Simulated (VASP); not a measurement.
O vacancy in a 72-atom supercell of TiO$_{2}$ (space group P4_2/mnm). The numbers are results of HSE06 screened hybrid, VASP's PBE PAW potentials (set 64) (plane waves; VASP), not measurements. Settings: PREC = Normal, LREAL = Auto, EDIFF = 1E-5, 400 eV cut-off, 1×1×1 Γ-centred mesh, Gaussian smearing of 0.050 eV, potentials Ti O.

The supercell is sampled at Γ alone, which is coarse: total energies, pressure and levels can be off, energies of defects by several tenths of an eV.

The cell is small, and no image-charge or alignment corrections are applied, so charged states are rough. Cells without a magnetic element ran without spin where the electron count is even or the host is a metal, so triplet states are missed. The geometries are those relaxed with PBE.

```json
[
 {"charge q": "0", "E(defect, q) − E(host) (eV)": "11.550"},
 {"charge q": "-1", "E(defect, q) − E(host) (eV)": "14.697"}
]
```

In the host supercell the valence-band maximum lies at 0.633 eV and the gap is 3.05 eV.

Question: With the elements' solids or diatomic molecules as reservoirs (μ(O) = -7.001 eV), what is the formation energy of the neutral defect?

Answer: E_f = 11.550 + (-7.001) = 4.55 eV.

Question: Where do the levels between neighbouring charge states lie, counted from the valence-band maximum?

Answer: With ε(q/q−1) = E(q−1) − E(q) − E_VBM: ε(0/-1) = 2.51 eV, inside the gap. Further states are not part of this set, so this doesn't settle which are stable.

Runs of the series that failed, ran out of time, didn't relax or are held back are left out.

The cell's shape comes from a PBE relaxation. The neutral defect ran without spin, so its triplet was not tried; the −1 state ran spin-polarised with one unpaired electron. If the neutral triplet lies lower, the formation energy falls and the (0/-1) level moves up.
